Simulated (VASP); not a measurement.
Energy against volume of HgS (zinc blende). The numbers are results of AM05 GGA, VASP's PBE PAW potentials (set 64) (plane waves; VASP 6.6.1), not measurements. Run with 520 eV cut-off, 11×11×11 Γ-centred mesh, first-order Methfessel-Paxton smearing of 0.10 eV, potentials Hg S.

```csv
V (Å³/atom),E (eV/atom)
24.210,-2.37166
24.983,-2.38612
25.756,-2.39072
26.528,-2.38709
```

**Question.** Fit these four points and predict the energy of the run at 27.301 Å³/atom.

**Answer.** A cubic in V^(−2/3), the third-order Birch-Murnaghan form, passes through the four points with V0 = 25.78 Å³/atom and B0 = 57 GPa, and gives -2.3766 eV/atom there. The run gave -2.3766 eV/atom, -0.0 meV/atom from the fit; all five points give B0 = 56 GPa.

The compound is HgS in the zinc blende structure, metacinnabar; cinnabar is the stable form. It was relaxed first.
